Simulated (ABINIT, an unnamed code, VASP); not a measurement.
Code comparison for BeCo (P1, 2 atoms in the cell)

Self-consistent single point, at a second geometry (atoms moved at random). First geometry:

```yaml
crystal:
  lattice:
    - [2.57175, 0.00000, 0.00000]
    - [0.00000, 2.57175, 0.00000]
    - [0.00000, 0.00000, 2.57175]
  atoms:
    - { symbol: Be, position: [0.00000, 0.00000, 0.00000] }
    - { symbol: Co, position: [0.50000, 0.50000, 0.50000] }
```

Second geometry:
```yaml
crystal:
  lattice:
    - [2.57175, 0.00000, 0.00000]
    - [0.00000, 2.57175, 0.00000]
    - [0.00000, 0.00000, 2.57175]
  atoms:
    - { symbol: Be, position: [0.00296, 0.00770, 0.02225] }
    - { symbol: Co, position: [0.49704, 0.49230, 0.47775] }
```

Shared settings, as the unnamed code writes them: kpoints.mp_grid.grid = 9 9 9; scf.occupations.method = fermi_dirac; scf.occupations.width = 0.0073 Ry. Potentials and cutoffs stand in the table.

```csv
code,model,ΔF from the first geometry (meV/atom),pressure (GPa),largest force (eV/Å),size of the net moment (μB/atom),cutoff
unnamed code,"PBEsol, PAW files made with PBE",30.7,-0.02,1.008,0.15,default
ABINIT,"PBEsol, norm-conserving pseudopotentials (PseudoDojo nc-sr-04 PBEsol standard)",30.9,0.36,1.015,0.16,1306 eV
VASP,"PBEsol, VASP's PBE PAW potentials (set 64)",30.9,0.09,1.015,0.14,300 eV
```

All runs started spin-polarised. The unnamed code's run ended weakly ferromagnetic (0.31 μB on Co at the second geometry), a low-spin state that need not be the lowest.

The spread over the programs that give each value: ΔF from the first geometry within 0.2 meV/atom; pressure within 0.38 GPa; largest force within 0.007 eV/Å; size of the net moment within 0.02 μB/atom.

The unnamed code's pressure is given at a fixed set of plane waves, as the other plane-wave codes print theirs; with its correction for the finite basis it is 0.06 GPa.

VASP's run is marked for a possible Pulay error in its stress at this cutoff; no cutoff test was made.

The starting cell comes from a database of computed structures (which also holds hypothetical and non-ambient phases and stackings), without a prior relaxation at this level. For this run, on top of that: atoms moved at random.

Left out of this page: Quantum ESPRESSO, GPAW and SIESTA (not drawn, or without a comparable value); FLEUR (stopped by limits of time or memory).

Keys are those of the unnamed code.
